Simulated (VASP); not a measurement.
# AsP in VASP: further runs, part 2 of 2

VASP 6.6.1.

## 3. Single point, PBE+D3(BJ) (upper layer slid by (0/6, 0/6) of the cell)

INCAR reads:

```
SYSTEM = AsP
ALGO = Normal ; DIPOL = 0.5 0.5 0.371
EDIFF = 1E-6 ; ENCUT = 520
GGA = PE ; IDIPOL = 3
ISIF = 2 ; ISMEAR = 0
IVDW = 12 ; LASPH = .True.
LCHARG = .True. ; LDIPOL = .True.
LELF = .True. ; LREAL = .False.
LVACPOTAV = .True. ; LVHAR = .True.
LWAVE = .False. ; NBANDS = 18
NELM = 100 ; PREC = Accurate
SIGMA = 0.05
```

KPOINTS reads:

```
k-points
0
Gamma
  9 9 1
  0 0 0
```

POSCAR reads:

```
AsP
1.0
    3.4237194663      0.0000000000      0.0000000000
   -1.7118597331      2.9650280332      0.0000000000
    0.0000000000      0.0000000000     20.1478163152
P As
2 2
Direct
    0.3333333333      0.6666666667      0.2890590259
    0.6666666667      0.3333333333      0.5180619156
    0.6666666667      0.3333333333      0.2233492667
    0.3333333333      0.6666666667      0.4523521564
```

Potentials or basis: VASP PAW PBE potentials, release 64 (P, As).

The run is started by

```bash
> cat potpaw_PBE.64/P/POTCAR potpaw_PBE.64/As/POTCAR > POTCAR
> mpirun -np 1 vasp_std > vasp.out
```

OUTCAR:

```text
SYSTEM = AsP
   EDIFF = 1E-6
   ENCUT = 520
   GGA = PE
   ISIF = 2
   ISMEAR = 0
   IVDW = 12
   LASPH = .True.
   LREAL = .False.
   NELM = 100
   PREC = Accurate
 IVDW          = 12

 ion  position               nearest neighbor table
   1  0.333  0.667  0.289-   3 2.38   3 2.38   3 2.38
   2  0.667  0.333  0.518-   4 2.38   4 2.38   4 2.38
   3  0.667  0.333  0.223-   1 2.38   1 2.38   1 2.38
   4  0.333  0.667  0.452-   2 2.38   2 2.38   2 2.38

  LATTYP: Found a hexagonal cell.
 ALAT       =     3.4237194663
 C/A-ratio  =     5.8847742969

  Lattice vectors:

 A1 = (   3.4237194663,   0.0000000000,   0.0000000000)
 A2 = (  -1.7118597331,   2.9650280332,   0.0000000000)
 A3 = (   0.0000000000,   0.0000000000,  20.1478163152)

Analysis of symmetry for initial positions (statically):
=====================================================================
 Subroutine PRICEL returns:
 Original cell was already a primitive cell.

 Routine SETGRP: Setting up the symmetry group for a
 hexagonal supercell.

 Subroutine GETGRP returns: Found  6 space group operations
 (whereof  6 operations were pure point group operations)
 out of a pool of 24 trial point group operations.

The static configuration has the point symmetry C_3v.

Analysis of symmetry for dynamics (positions and initial velocities):
=====================================================================
 Subroutine PRICEL returns:
 Original cell was already a primitive cell.

 Routine SETGRP: Setting up the symmetry group for a
 hexagonal supercell.

 Subroutine GETGRP returns: Found  6 space group operations
 (whereof  6 operations were pure point group operations)
 out of a pool of 24 trial point group operations.

The dynamic configuration has the point symmetry C_3v.

 Subroutine INISYM returns: Found  6 space group operations
 (whereof  6 operations are pure point group operations),
 and found     1 'primitive' translations

[... 109 lines left out ...]
   LORBIT       =      0    0 simple, 1 ext, 2 COOP (PROOUT), +10 PAW based schemes
   GGA     = PE    functional components
   LHFCALC =     F    Hartree Fock is set to
   AEXX    =    0.0000 exact exchange contribution
   IVDW    =    12    specifies the selected vdW correction
   LEPSILON=     F    determine dielectric tensor
   LRPA    =     F    only Hartree local field effects (RPA)
 non-spin polarized calculation
 Gauss-broadening in eV      SIGMA  =   0.05
  energy-cutoff  :      520.00
  volume of cell :      204.53
 maximum number of plane-waves:      5551
 NGX is ok and might be reduce to    28
   NGX = 13   NGY = 13   NGZ = 75

 number of electron      20.0000001 magnetization

 dipolmoment           0.000000      0.000000      0.049267 electrons x Angstroem

 Free energy of the ion-electron system (eV)
  ---------------------------------------------------
  ext. energy  EPLUGINS =         0.00000000
  ---------------------------------------------------
  free energy    TOTEN  =       -19.67626285 eV

  energy without entropy =      -19.67626285  energy(sigma->0) =      -19.67626285

 E-fermi :  -0.6937     XC(G=0):  -4.6940

 val. band max:       -0.9185891583   @ k =   0.1111   0.1111   0.0000
 cond. band min:      -0.1448168289   @ k =   0.3333   0.0000   0.0000
 fundamental gap:      0.7737723294
 Fermi energy:        -0.6937120728

 k-point     1 :       0.0000    0.0000    0.0000
  band No.  band energies     occupation
      1     -15.6089      2.00000
      2     -15.1921      2.00000
      3      -8.8357      2.00000
      4      -7.9343      2.00000
      5      -2.9070      2.00000
      6      -1.7473      2.00000
[... 229 lines left out ...]
      5      -6.6195      2.00000
      6      -6.1966      2.00000
[... 10 lines left out ...]
     17       6.1897      0.00000
     18       7.4395      0.00000

------------------------ aborting loop because EDIFF is reached ----------------------------------------

 Edisp (eV)   -1.07145

 E8    (eV) :    -0.4440

  FORCE on cell =-STRESS in cart. coord.  units (eV):
  Direction    XX          YY          ZZ          XY          YZ          ZX
  --------------------------------------------------------------------------------------
  -------------------------------------------------------------------------------------
  Total       0.16378     0.16378     1.56718     0.00000     0.00000     0.00000
  in kB       1.28298     1.28298    12.27653     0.00000     0.00000     0.00000
  external pressure =        4.95 kB  Pullay stress =        0.00 kB

 VOLUME and BASIS-vectors are now :
 -----------------------------------------------------------------------------
  energy-cutoff  :      520.00
  volume of cell :      204.53
      direct lattice vectors                 reciprocal lattice vectors
     3.423719466  0.000000000  0.000000000     0.292080005  0.168632470  0.000000000
    -1.711859733  2.965028033  0.000000000     0.000000000  0.337264939  0.000000000
     0.000000000  0.000000000 20.147816315     0.000000000  0.000000000  0.049633170

 POSITION                                       TOTAL-FORCE (eV/Angst)
 -----------------------------------------------------------------------------------
     -0.00000      1.97669      5.82391         0.000000     -0.000000     -0.279944
      1.71186      0.98834     10.43782        -0.000000     -0.000000      0.118330
      1.71186      0.98834      4.50000        -0.000000     -0.000000     -0.110120
     -0.00000      1.97669      9.11391         0.000000      0.000000      0.271734
 -----------------------------------------------------------------------------------
    total drift:                               -0.000000     -0.000000     -0.000327

  FREE ENERGIE OF THE ION-ELECTRON SYSTEM (eV)
  ---------------------------------------------------
  free  energy   TOTEN  =       -20.7477090375 eV

  energy  without entropy=      -20.7477090375  energy(sigma->0) =      -20.74770904

 vacuum level on the upper side and lower side of the slab         4.662         3.785
```

OSZICAR:

```text
N       E                     dE             d eps       ncg     rms          rms(c)
DAV:   1     0.113676952750E+03    0.11368E+03   -0.69145E+03   432   0.834E+02
DAV:   2    -0.838126361707E+01   -0.12206E+03   -0.11596E+03   596   0.148E+02
DAV:   3    -0.196628764541E+02   -0.11282E+02   -0.11210E+02   594   0.508E+01
[... 13 lines left out ...]
DAV:  17    -0.196762438194E+02   -0.10135E-04   -0.11579E-06   508   0.388E-03    0.235E-03
DAV:  18    -0.196762542075E+02   -0.10388E-04   -0.20318E-07   466   0.216E-03    0.117E-03
DAV:  19    -0.196762603192E+02   -0.61117E-05   -0.12907E-07   440   0.139E-03    0.599E-04
DAV:  20    -0.196762619552E+02   -0.16360E-05   -0.32369E-08   366   0.728E-04    0.326E-04
DAV:  21    -0.196762628450E+02   -0.88978E-06   -0.23453E-08   382   0.450E-04
   1 F= -.20747709E+02 E0= -.20747709E+02  d E =-.342933E-11
```

Wall time 68 s (1 thread of AMD EPYC 7R13 (Zen 3), shared host); peak memory 0.31 GiB.

What came out:

```yaml
Free_energy: -20.7477 eV
Largest_force: 0.280 eV/Å
Band_gap_on_the_k_mesh: 0.77 eV, indirect (least direct gap 1.33 eV)
Dispersion_energy_per_atom: -0.268 eV
Ionisation_potential_of_the_upper_face: 5.58 eV
```

Forces in eV/Å, atoms in the order of the input:
```
P    0.000  0.000 -0.280
P    0.000  0.000  0.118
As   0.000  0.000 -0.110
As   0.000  0.000  0.272
```
